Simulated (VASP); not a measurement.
## MgCl2: equation of state with PBE

Crystal: MgCl2.

```
Mg Cl
1.0
     4.44806    0.00000    0.00000
     0.00000    4.44806    0.00000
     0.00000    0.00000    3.31571
Mg Cl
1 2
Direct
  0.00000 0.00000 0.00000
  0.50000 0.00000 0.50000
  0.00000 0.50000 0.50000
```

The cell was built by a generator and needn't be a form met in nature.

```yaml
Program: VASP 6.6.1
Task: equation of state
Functional: PBE
Potentials_or_basis: VASP PAW PBE potentials, release 64 (Mg, Cl)
Cutoff: 520 eV
k_mesh: 6 × 6 × 8
Occupations: fermi-dirac, width 0.05 eV
Spin: no spin polarisation
Further_INCAR_settings: ALGO = Normal; EDIFF = 1e-07; NBANDS = 15
```

```yaml
Equilibrium_volume: 21.80 Å³/atom
Bulk_modulus_at_fixed_shape_and_positions: 47 GPa
Pressure_derivative_of_the_bulk_modulus: 4.4
```

Energy against volume, from the lowest point:
```
volume (Å³/atom)  energy (meV/atom)
          20.555              11.48
          20.993               4.64
          21.430               0.92
          21.867               0.00
          22.305               1.60
          22.742               5.45
          23.179              11.33
```

All runs of the series together: 3.7 min on 1 thread of Intel(R) Xeon(R) Platinum 8488C (Sapphire Rapids) (shared host).

Caveat: the cell was scaled at fixed shape and fractional positions, which overstates the stiffness of a crystal with free parameters, most of all of layers and chains.
